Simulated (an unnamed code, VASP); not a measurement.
# Cross-check of SiC between VASP and the unnamed code

Aim: how closely do two programs agree when they are given the same cell, functional and k mesh? The structure shown is the end of the unnamed-code relaxation below.

Main program and level: unnamed code; plane waves, with VASP 6.6.1 beside it; PBEsol.

## 1. The starting structure

Symmetry: Fm-3m, No. 225, cubic system. Conventional cell: a = 4.034 Å, b = 4.034 Å, c = 4.034 Å, α = 90.00°, β = 90.00°, γ = 90.00°. Si has 6 C at 2.02 Å nearest. C has 6 Si at 2.02 Å nearest. Farther neighbours are not listed.

## 2. The unnamed code: relaxation, PBEsol

The unnamed code runs on its PAW soft_1 files.

This run makes the geometry at which the two programs are then compared.

Contents of input.yaml:

```yaml
crystal:
  lattice:
    - [2.852692, 0.0, 0.0]
    - [0.0, 2.852692, 0.0]
    - [0.0, 0.0, 4.034315]
  atoms:
    - { symbol: Si, position: [0.0, 0.0, 0.0] }
    - { symbol: Si, position: [0.5, 0.5, 0.5] }
    - { symbol: C, position: [0.0, 0.0, 0.5] }
    - { symbol: C, position: [0.5, 0.5, 0.0] }
kpoints:
  mp_grid: { grid: [15, 15, 11] }
scf:
  occupations: { method: fermi_dirac, width: 0.05 }
hamiltonian:
  xc: pbesol
  pseudopotentials: { kind: paw, paw: { folder: soft_1 }, xc_functional: pbe }
basis:
  ecutwfc: 600
output:
  forces: true
  stress: true
relax:
  f_tol: 0.005
  max_steps: 70
  cell: { stress_tol: 0.02, p_target: 0, fix: [c, alpha, beta, gamma] }
```

Started as:

```
> dft run input.yaml --threads 4 --pin off --max-ram 10240MiB --backend cpu --events-out ev --progress --plain --runs-dir out
```

Numbers of over 12 decimals in the logs are rounded to 6 here.

Log:

```text
Engine: dft, x86_64-unknown-linux-gnu
Pseudopotentials: kind: paw
Pseudopotential: Si, paw, valence charge 4, recommended cutoff 420 eV (normal), soft_1/Si.paw
Pseudopotential: C, paw, valence charge 4, recommended cutoff 420 eV (normal), soft_1/C.paw
Functional definition: PBEsol
  exchange = pbesol_x
  correlation = pbesol_c
Crystal: 4 atoms, lattice volume = 32.831 Å³
Basis set: ecut = 600 eV, 1061 PW (Γ), exchange–correlation on 48×48×72 points (8 copies of the dense FFT grid, shifted against one another)
Bands: 12, of which v1, the nominal top of the filled ones, is band 8 counted from 1 (7 counted from 0)
Symmetry: 32 space group operations
Space group: Fm-3m (ITA 225), of the structure as read, at distance tolerance 3.2e-5 Å
k-points: 216 of 2475
Non-local potential: Si, projectors of the file, l = 0: 2, l = 1: 2, l = 2: 1
Non-local potential: C, projectors of the file, l = 0: 2, l = 1: 2, l = 2: 1
PAW form: soft (Blöchl's): semilocal exchange-correlation on the pseudo side does not see the compensation charge
PAW frozen core: Si, regenerated for the run's functional, and the local potential with it (the file was generated under x = pbe(κ = 0.804, μ = 0.219515), c = pbe(β = 0.066725))
PAW frozen core: C, regenerated for the run's functional, and the local potential with it (the file was generated under x = pbe(κ = 0.804, μ = 0.219515), c = pbe(β = 0.066725))
PAW one-centre angular grid: Si, 110 points (default); XC on 64 Gauss nodes
PAW one-centre angular grid: C, 110 points (default); XC on 64 Gauss nodes
Initial density: superposition of atomic densities (chi_scale 0.1, normalization cell, long waves kept (reshape's long-wave potential 0.00 eV rms))
Initial wavefunctions: pseudopotential atomic-orbital guess
Functional: x = pbesol(κ = 0.804, μ = 0.123457), c = pbesol(β = 0.046)
SCF iter   1: F=—  HF=-1736.913886 eV  |F-HF|=—  |Δ(HF+E_count)|=         —  Δρ=1.31e-1  dr2=6.54e0  ethr=3.10e-3  ⟨swp⟩=6.4  Hψ=18715  notcnv=0
preconditioner: auto → none  [insulator: Δε(μ)=0.527 eV  Ē_g=13.110 eV  σ=0.050 eV  W_gap=0.98  n_scr=6 (ndim 8)  ℏωp=25.9 eV  f_vac=0.000  D(μ)=0.00/eV (n_scr^D=0)  ε∞_Penn≈4.9]
SCF iter   2: F=—  HF=-1734.886687 eV  |F-HF|=—  |Δ(HF+E_count)|=    2.03e0  Δρ=4.07e-2  dr2=3.25e-1  ethr=3.10e-3  ⟨swp⟩=3.5  Hψ=8028  notcnv=0
SCF iter   3: F=—  HF=-1734.804417 eV  |F-HF|=—  |Δ(HF+E_count)|=   8.23e-2  Δρ=1.55e-2  dr2=3.43e-2  ethr=2.03e-3  ⟨swp⟩=2.6  Hψ=5422  notcnv=0
SCF iter   4: F=—  HF=-1734.804883 eV  |F-HF|=—  |Δ(HF+E_count)|=   4.66e-4  Δρ=6.40e-4  dr2=9.37e-5  ethr=2.14e-4  ⟨swp⟩=2.4  Hψ=3967  notcnv=0
SCF iter   5: F=—  HF=-1734.804907 eV  |F-HF|=—  |Δ(HF+E_count)|=   2.46e-5  Δρ=1.14e-4  dr2=3.41e-6  ethr=5.86e-7  ⟨swp⟩=2.2  Hψ=4225  notcnv=0
SCF iter   6: F=-1734.804907 eV  HF=-1734.804907 eV  |F-HF|=8.04e-9  |Δ(HF+E_count)|=   4.31e-7  Δρ=1.33e-5  dr2=1.86e-8  ethr=6.25e-10  ⟨swp⟩=3.4  Hψ=10830  notcnv=0
SCF 1 converged in 6 iterations: F = -1734.804907 eV  dr2 = 1.86e-8
  greatest PAW one-centre occupation: 0.645 electrons in one spin orbital (limit 2), on the C atom at site 3 (counted from 0), in its partial waves of l = 0
relax step   1: F+E_penalty+E_count = -1734.80490694 eV  Δ(F+E_penalty+E_count) = +0.000e0 eV  max|allowed force component| = 1.001e-30 eV/Å  Δτ_max = 0.0000 Å  P = -0.079 GPa  Ω = 32.831 Å³  fix = [c, alpha, beta, gamma]  reactions: c +0.064 GPa  (6 SCF iters, dr2 threshold 1.00e-7 eV, accepted)
[...]
relax step   2: F+E_penalty+E_count = -1734.80491225 eV  Δ(F+E_penalty+E_count) = -5.313e-6 eV  max|allowed force component| = 4.761e-31 eV/Å  Δτ_max = 0.0000 Å  P = -0.033 GPa  Ω = 32.825 Å³  energy of the carried Pulay correction = +8.390e-7 eV  fix = [c, alpha, beta, gamma]  reactions: c +0.096 GPa  (3 SCF iters, dr2 threshold 5.61e-8 eV, accepted)
[...]
relax step   3: F+E_penalty+E_count = -1734.80491701 eV  Δ(F+E_penalty+E_count) = -4.757e-6 eV  max|allowed force component| = 3.288e-30 eV/Å  Δτ_max = 0.0000 Å  P = +0.051 GPa  Ω = 32.814 Å³  energy of the carried Pulay correction = +2.392e-6 eV  fix = [c, alpha, beta, gamma]  reactions: c +0.153 GPa  (3 SCF iters, dr2 threshold 2.37e-8 eV, accepted)
[...]
relax step   4: F+E_penalty+E_count = -1734.80491402 eV  Δ(F+E_penalty+E_count) = +2.988e-6 eV  max|allowed force component| = 2.884e-30 eV/Å  Δτ_max = 0.0000 Å  P = +0.051 GPa  Ω = 32.814 Å³  fix = [c, alpha, beta, gamma]  reactions: c +0.152 GPa  stress off target by 1.29e-3 GPa on what of the cell is left free  SCF on the basis re-selected at this cell (its energy is not comparable with the rows above)  (5 SCF iters)
basis re-selected at this cell: Δ(F+E_penalty+E_count) = +2.988e-6 eV, ΔP = +0.000 GPa vs the last step (what re-selecting the basis moved, of the pressure what is left beyond the Pulay correction that the steps carried, after the strain that the cell walked since its last selection, with what the two solves' SCF thresholds leave and, on support functions, any second-order correction that the steps lacked; it is no m [...]
SCF converged after 5 iterations
Free energy (F): -1734.804914 eV
Harris-Foulkes:  -1734.804914 eV  (|F-HF|=2.27e-13)
Internal energy: -1734.800085 eV  (E = F + TS)
E sigma→0 (E₀):  -1734.802500 eV
Entropy (-TS):   -0.004829 eV (-1.207 meV/atom)
Fermi energy:    14.213641 eV
--- Per-component energies (eV) ---
  E_band       = 111.081664
  E_kinetic    = 274.979753
  E_local      = -86.465179  (includes V_loc(G=0)·N_el)
  E_nonlocal   = 87.033294
  E_hartree    = 37.657361
  E_xc         = -212.438942
  E_vxc        = -221.031318  (∫ρ·V_xc dr)
  E_paw        = -1187.425684  (= ΣΔE_a)
  E_vpaw       = -18.749621  (= ΣTr[D̂ρ^β])
  E_aug_tail   = 0.000016  (compensation charges beyond the density's cutoff)
  E_ewald      = -648.246025
  E_core_change = 0.105322  (= ΣΔE_core)
  E_smearing   = -0.004829  (= −TS)
  E_closure    = 0.000000  (closes the sum)
  Σ components = -1734.804914   (vs F -1734.804914, Δ=0.00e0)
--- Forces (eV/Å), atoms counted from 1 ---
  atom   1  Si    -0.00000000     0.00000000     0.00000000
  atom   2  Si    -0.00000000     0.00000000     0.00000000
  atom   3  C     -0.00000000    -0.00000000    -0.00000000
  atom   4  C     -0.00000000    -0.00000000    -0.00000000
  max |Σ_I F_I| component: 4.56e-30 eV/Å
--- Stress (GPa, compression-positive) ---
        0.001287       0.000000      -0.000000
        0.000000       0.001287       0.000000
       -0.000000      -0.000000       0.151728
  P = ⅓ Tr σ = 0.0514 GPa (0.514 kbar)
--- Relaxed structure (3 steps of the walk, 3 accepted, 1 SCFs on fresh bases) ---
  F+E_penalty+E_count = -1734.80491402 eV   max|allowed force component| = 2.884e-30 eV/Å   (the final SCF, on the basis selected at the relaxed cell)
  cell:  # Å, volume = 32.8141 Å³
    - [2.851972, 0, 0.0]
    - [0, 2.851972, 0.0]
    - [0.0, 0.0, 4.034315]
  atoms:
    - { symbol: Si, position: [0, 0, 0] }
    - { symbol: Si, position: [0.500000, 0.500000, 0.5] }
    - { symbol: C, position: [0, 0, 0.5] }
    - { symbol: C, position: [0.500000, 0.500000, 0] }
```

Run time: 6.7 s. Hardware: 4 threads of Intel Xeon Platinum 8375C at 2.90GHz (Ice Lake), shared host; peak memory 0.57 GiB.

## 3. VASP: single point, PBEsol, pair 1

The same cell, functional, mesh and smearing now go to VASP, with its own data sets.

Lines of VASP's logs that name or quote its potential files are left out.

Contents of INCAR:

```
SYSTEM = SiC
PREC = Accurate
ENCUT = 600
EDIFF = 1E-06
NELM = 120
ISMEAR = -1
SIGMA = 0.05
LREAL = .FALSE.
ALGO = Normal
GGA = PS
NBANDS = 14
LORBIT = 11
LWAVE = .FALSE.
LCHARG = .FALSE.
ISIF = 2
LASPH = .TRUE.
GGA_COMPAT = .FALSE.
KPAR = 2
```

Contents of POSCAR:

```
SiC
1.0
    2.8519720236      0.0000000000      0.0000000000
    0.0000000000      2.8519720236      0.0000000000
    0.0000000000      0.0000000000      4.0343150000
Si C
2 2
Direct
    0.0000000000      0.0000000000      0.0000000000
    0.5000000000      0.5000000000      0.5000000000
    0.0000000000      0.0000000000      0.5000000000
    0.5000000000      0.5000000000      0.0000000000
```

Contents of KPOINTS:

```
Automatic mesh
0
Gamma
15 15 11
0 0 0
```

The projector-augmented-wave data sets are Si and C (PBE family, release 64).

Started as:

```
> mpirun -np 2 vasp_std
```

Log:

```text
[banner, memory and clock lines left out]
running    2 mpi-ranks, on    1 nodes
 distrk:  each k-point on    1 cores,    2 groups
 distr:  one band on    1 cores,    1 groups

 POSCAR found type information on POSCAR SiC
 POSCAR found :  2 types and       4 ions
|                                                                             |
|               ----> ADVICE to this user running VASP <----                  |
|                                                                             |
|     You enforced a specific xc type in the INCAR file but a different       |
|     [... a line on the potential file left out ...]
|     I HOPE YOU KNOW WHAT YOU ARE DOING!                                     |
|                                                                             |

 LDA part: xc-table for (Slater+PW92), standard interpolation
 POSCAR, INCAR and KPOINTS ok, starting setup
 FFT: planning ... GRIDC
 FFT: planning ... GRID_SOFT
 FFT: planning ... GRID
 WAVECAR not read
 entering main loop
       N       E                     dE             d eps       ncg     rms          rms(c)
DAV:   1     0.303878823836E+02    0.30388E+02   -0.81931E+03  6072   0.115E+03
DAV:   2    -0.293779077507E+02   -0.59766E+02   -0.53801E+02  8092   0.184E+02
DAV:   3    -0.319159749449E+02   -0.25381E+01   -0.25153E+01  8400   0.340E+01
DAV:   4    -0.319346031183E+02   -0.18628E-01   -0.18623E-01  6912   0.329E+00
DAV:   5    -0.319348021005E+02   -0.19898E-03   -0.19894E-03  8310   0.300E-01    0.117E+01
DAV:   6    -0.292857207512E+02    0.26491E+01   -0.60942E+00  7470   0.150E+01    0.516E+00
DAV:   7    -0.292192844189E+02    0.66436E-01   -0.57253E-01  7880   0.484E+00    0.203E+00
DAV:   8    -0.292108890691E+02    0.83953E-02   -0.17046E-02  7020   0.910E-01    0.523E-01
DAV:   9    -0.292096004914E+02    0.12886E-02   -0.27715E-03  7680   0.359E-01    0.174E-01
DAV:  10    -0.292095909345E+02    0.95569E-05   -0.12472E-04  7716   0.839E-02    0.332E-02
DAV:  11    -0.292095913260E+02   -0.39151E-06   -0.42434E-06  7608   0.206E-02
   1 F= -.29209591E+02 E0= -.29207181E+02  d E =-.482135E-02
```

Parts of OUTCAR (step 3):

```text
ion  position               nearest neighbor table
   1  0.000  0.000  0.000-   4 2.02   4 2.02   4 2.02   4 2.02   3 2.02   3 2.02   2 2.85   2 2.85
                             2 2.85   2 2.85   2 2.85   2 2.85   2 2.85   2 2.85
   2  0.500  0.500  0.500-   3 2.02   3 2.02   3 2.02   3 2.02   4 2.02   4 2.02   1 2.85   1 2.85
                             1 2.85   1 2.85   1 2.85   1 2.85   1 2.85   1 2.85
   3  0.000  0.000  0.500-   2 2.02   2 2.02   2 2.02   2 2.02   1 2.02   1 2.02
   4  0.500  0.500  0.000-   1 2.02   1 2.02   1 2.02   1 2.02   2 2.02   2 2.02

  LATTYP: Found a simple tetragonal cell.
 ALAT       =     2.8519720236
 C/A-ratio  =     1.4145703277

 Subroutine GETGRP returns: Found 16 space group operations
 (whereof 16 operations were pure point group operations)

The static configuration has the point symmetry D_4h.

 Found    216 irreducible k-points:

   k-points           NKPTS =    216   k-points in BZ     NKDIM =    216   number of bands    NBANDS=     14

   dimension x,y,z NGX =    24 NGY =   24 NGZ =   32
   dimension x,y,z NGXF=    48 NGYF=   48 NGZF=   64

   ENCUT  =  600.0 eV  44.10 Ry    6.64 a.u.   5.70  5.70  8.06*2*pi/ulx,y,z

   NELECT =      16.0000    total number of electrons

 k-points in reciprocal lattice and weights: Automatic mesh
   0.00000000  0.00000000  0.00000000       0.000
   0.06666667  0.00000000  0.00000000       0.002
   0.13333333  0.00000000  0.00000000       0.002
   0.20000000  0.00000000  0.00000000       0.002
   0.26666667  0.00000000  0.00000000       0.002
   0.33333333  0.00000000  0.00000000       0.002
   0.40000000  0.00000000  0.00000000       0.002
   0.46666667  0.00000000  0.00000000       0.002
   0.06666667  0.06666667  0.00000000       0.002
[...]
0.46666667  0.40000000  0.45454545       0.006
   0.46666667  0.46666667  0.45454545       0.003

 average (electrostatic) potential at core
       1 -77.5269       2 -77.5269       3 -41.5998       4 -41.5998

 E-fermi :  12.4941

 k-point     1 :       0.0000    0.0000    0.0000
  band No.  band energies     occupation
    ...
      5       8.1651      2.00000
      6      11.6772      2.00000
      7      12.5375      0.59116
      8      12.5375      0.59116
      9      12.5414      0.55905
     10      14.8892      0.00000
     11      20.2454      0.00000
     12      21.3963      0.00000
     13      21.3999      0.00000
     14      21.3999      0.00000

 k-point     2 :       0.0667    0.0000    0.0000
  band No.  band energies     occupation
    ...
      4       7.4928      2.00000
      5       8.2257      2.00000
      6      12.1011      1.99923
      7      12.1881      1.99561
      8      12.3613      1.86861
      9      12.5536      0.46613
     10      15.3399      0.00000
     11      20.3951      0.00000
     12      21.2016      0.00000
     13      21.4789      0.00000
    ...

 k-point     3 :       0.1333    0.0000    0.0000
  band No.  band energies     occupation
    ...
      3       2.8453      2.00000
      4       6.1673      2.00000
      5       8.4063      2.00000
      6      11.3090      2.00000
      7      11.8385      2.00000
      8      12.5916      0.24901
      9      12.7427      0.01377
     10      16.6376      0.00000
     11      20.6547      0.00000
     12      20.8553      0.00000
    ...

  Total        0.0867716      0.0867716      0.1174484      0.0000000      0.0000000     -0.0000000
  in kB        4.2366998      4.2366998      5.7345220      0.0000000      0.0000000     -0.0000000
  external PRESSURE =       4.7359739 kB  Pullay stress =       0.0000000 kB

  energy-cutoff  :      600.00
  volume of cell :       32.81
      direct lattice vectors                 reciprocal lattice vectors
     2.851972024  0.000000000  0.000000000     0.350634576  0.000000000  0.000000000
     0.000000000  2.851972024  0.000000000     0.000000000  0.350634576  0.000000000
     0.000000000  0.000000000  4.034315000     0.000000000  0.000000000  0.247873555

 POSITION                                       TOTAL-FORCE (eV/Angst)
 -----------------------------------------------------------------------------------
      0.00000      0.00000      0.00000         0.000000      0.000000      0.000000
      1.42599      1.42599      2.01716        -0.000000     -0.000000      0.000000
      0.00000      0.00000      2.01716         0.000000      0.000000     -0.000000
      1.42599      1.42599      0.00000        -0.000000     -0.000000     -0.000000
 -----------------------------------------------------------------------------------
    total drift:                                0.000000     -0.000000      0.000000

  FREE ENERGIE OF THE ION-ELECTRON SYSTEM (eV)
  ---------------------------------------------------
  free  energy   TOTEN  =       -29.2095913260 eV

  energy  without entropy=      -29.2047699719  energy(sigma->0) =      -29.20718065

 total charge
# of ion       s       p       d       tot
------------------------------------------
    1        0.658   0.849   0.000   1.507
    2        0.658   0.849   0.000   1.507
    3        0.835   1.697   0.000   2.532
    4        0.835   1.697   0.000   2.532
--------------------------------------------------
tot          2.985   5.093   0.000   8.078

[... 3 further parts left out ...]
```

The run ends at a pressure of 0.47 GPa.

## 4. Comparison

Known differences besides the potentials themselves: the unnamed code makes its cores anew for this functional, VASP keeps those of its PBE data sets; the unnamed code's pressure holds a Pulay correction, VASP's none. Total energies have different zeros and are not compared.

Both answers:

```csv
quantity,unnamed code,VASP,difference
pressure (GPa),0.05,0.47,-0.42
```

## 5. The unnamed code: relaxation, PBEsol

This run makes the geometry at which the two programs are then compared. The cell compared in this pair holds 32.57 Å³, against 32.81 Å³ for the pair before.

The structure compared here is the end of the unnamed-code relaxation.

Edit input.yaml of step 2 so:

```diff
@@ -2,5 +2,5 @@
   lattice:
-    - [2.852692, 0.0, 0.0]
-    - [0.0, 2.852692, 0.0]
-    - [0.0, 0.0, 4.034315]
+    - [2.86695546, 0.0, 0.0]
+    - [0.0, 2.86695546, 0.0]
+    - [0.0, 0.0, 3.9536287]
   atoms:
```

Started as:

```
> dft run input.yaml --threads 4 --pin off --max-ram 10240MiB --backend cpu --events-out ev --progress --plain --runs-dir out
```

Log:

```text
[...]
Crystal: 4 atoms, lattice volume = 32.497 Å³
Basis set: ecut = 600 eV, 1067 PW (Γ), exchange–correlation on 48×48×64 points (8 copies of the dense FFT grid, shifted against one another)
Bands: 12, of which v1, the nominal top of the filled ones, is band 8 counted from 1 (7 counted from 0)
Symmetry: 32 space group operations
[...]
k-points: 216 of 2475
[...]
0.000000       0.000000       7.502780
  P = ⅓ Tr σ = 2.4973 GPa (24.973 kbar)
--- Relaxed structure (3 steps of the walk, 3 accepted, 1 SCFs on fresh bases) ---
[...]
cell:  # Å, volume = 32.5729 Å³
    - [2.870319, 0, 0.0]
    - [0, 2.870319, 0.0]
    - [0.0, 0.0, 3.9536287]
  atoms:
    - { symbol: Si, position: [0, 0, 0.0] }
    - { symbol: Si, position: [0.5, 0.5, 0.500000] }
    - { symbol: C, position: [0, 0, 0.500000] }
    - { symbol: C, position: [0.5, 0.5, 0.0] }
[key lines of the parts left out:]
SCF converged after 4 iterations
Free energy (F): -1734.789721 eV
Fermi energy:    14.340985 eV
```

Elapsed: 5.1 s, on 4 threads of Intel Xeon Platinum 8375C at 2.90GHz (Ice Lake), shared host; peak memory 0.57 GiB.

## 6. VASP: single point, PBEsol, pair 2

The same cell, functional, mesh and smearing now go to VASP, with its own data sets.

INCAR is that of step 3.

Contents of POSCAR:

```
SiC
1.0
    2.8703193023      0.0000000000      0.0000000000
    0.0000000000      2.8703193023      0.0000000000
    0.0000000000      0.0000000000      3.9536287000
Si C
2 2
Direct
    0.0000000000      0.0000000000      0.0000000000
    0.5000000000      0.5000000000      0.5000000000
    0.0000000000      0.0000000000      0.5000000000
    0.5000000000      0.5000000000      0.0000000000
```

KPOINTS is that of step 3.

Started as:

```
> mpirun -np 2 vasp_std
```

Log:

```text
[banner, memory and clock lines left out]
running    2 mpi-ranks, on    1 nodes
[...]
[... a notice as in an earlier step ...]

 LDA part: xc-table for (Slater+PW92), standard interpolation
 POSCAR, INCAR and KPOINTS ok, starting setup
[...]
entering main loop
       N       E                     dE             d eps       ncg     rms          rms(c)
DAV:   1     0.303236546463E+02    0.30324E+02   -0.81954E+03  6080   0.115E+03
DAV:   2    -0.294508897641E+02   -0.59775E+02   -0.53683E+02  8172   0.183E+02
DAV:   3    -0.319350661135E+02   -0.24842E+01   -0.24622E+01  8340   0.335E+01
DAV:   4    -0.319524436057E+02   -0.17377E-01   -0.17372E-01  6960   0.324E+00
[...]
DAV:   9    -0.291932462038E+02    0.14691E-02   -0.37138E-03  7596   0.406E-01    0.178E-01
DAV:  10    -0.291932248207E+02    0.21383E-04   -0.18763E-04  7632   0.101E-01    0.376E-02
DAV:  11    -0.291932248482E+02   -0.27481E-07   -0.57880E-06  7566   0.242E-02
   1 F= -.29193225E+02 E0= -.29190884E+02  d E =-.468193E-02
```

[end of part 1 of 2]

[Lines on the potential files, build, host, timing and source positions are cut from VASP's logs without a mark.]

[Logs are printed without paths, hosts, clocks, repeated set-up lines and the standing remarks that a program may print on its own settings, such as how far it seeks lower states.]

[Hosts, paths, dates, database ids (printed as entryN), source tags and the programs' standing remarks are cut or masked in the printed files.]

[VASP runs that did not converge can be left out without a line of their own.]
